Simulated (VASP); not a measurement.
Level of theory: r2SCAN+rVV10, VASP's PBE PAW potentials (set 64) (plane waves; VASP).

The input files of a VASP run:

**POSCAR**
```
SnS2
1.0
  1.8324124404  -3.1738317266   0.0000000000
  1.8324124404   3.1738317266   0.0000000000
  0.0000000000   0.0000000000   5.9043270529
Sn S
1 2
direct
  0.0000000000   0.0000000000   0.0000000000
  0.3333330000   0.6666670000   0.2478206630
  0.6666670000   0.3333330000   0.7521793370
```

### INCAR
```
SYSTEM = SnS2
PREC = Accurate
ENCUT = 520
EDIFF = 1E-7
NELM = 100
ALGO = Normal
LREAL = .FALSE.
LASPH = .TRUE.
ISMEAR = -5
METAGGA = R2SCAN
LUSE_VDW = .TRUE.
BPARAM = 11.95
CPARAM = 0.0093
LMIXTAU = .TRUE.
LMAXMIX = 4
LWAVE = .FALSE.
LCHARG = .FALSE.
LORBIT = 11
NEDOS = 601
ISIF = 2
LEFG = .TRUE.
```

KPOINTS:
```
K-points
0
gamma
8 8 4
```

KPOINTS_OPT:
```
k-points along high-symmetry lines
6
Line-mode
Reciprocal
  0.000000   0.000000   0.000000 ! GAMMA
  0.500000  -0.000000   0.000000 ! M

  0.500000  -0.000000   0.000000 ! M
  0.333333   0.333333   0.000000 ! K

  0.333333   0.333333   0.000000 ! K
  0.000000   0.000000   0.000000 ! GAMMA

  0.000000   0.000000   0.000000 ! GAMMA
  0.000000   0.000000   0.500000 ! A

  0.000000   0.000000   0.500000 ! A
  0.500000  -0.000000   0.500000 ! L

  0.500000  -0.000000   0.500000 ! L
  0.333333   0.333333   0.500000 ! H

  0.333333   0.333333   0.500000 ! H
  0.000000   0.000000   0.500000 ! A

  0.500000  -0.000000   0.500000 ! L
  0.500000  -0.000000   0.000000 ! M

  0.333333   0.333333   0.500000 ! H
  0.333333   0.333333   0.000000 ! K
```

POTCAR, in this order: Sn_d S (PBE.64 set). Program: vasp_std.

The path is coarsely sampled, so an indirect gap can come out somewhat too large. Unless said otherwise, spin-orbit coupling is left out, though it shifts the bands of the heavy elements here.

Question: What does the run give for the energy per atom (σ→0), band gap (over mesh and band path)?

Answer: 
| Quantity | Value |
|---|---|
| energy per atom (σ→0) | -13.867 eV/atom |
| band gap (over mesh and band path) | 1.71 eV |

**OSZICAR**
```
...
DAV:  23    -0.416013500594E+02   -0.12933E-05   -0.21099E-08   670   0.166E-03    0.224E-04
DAV:  24    -0.416013493366E+02    0.72278E-06   -0.39340E-09   660   0.830E-04    0.703E-05
DAV:  25    -0.416013499472E+02   -0.61058E-06   -0.94168E-10   643   0.438E-04    0.523E-05
DAV:  26    -0.416013496425E+02    0.30470E-06   -0.33081E-10   625   0.238E-04    0.169E-05
DAV:  27    -0.416013496664E+02   -0.23960E-07   -0.13177E-10   625   0.110E-04
   1 F= -.41601350E+02 E0= -.41601350E+02  d E =0.000000E+00
       N       E                     dE             ncg
       N       E                     dE             ncg
```

The compound is SnS2 in the 1T layered structure. It was relaxed first.
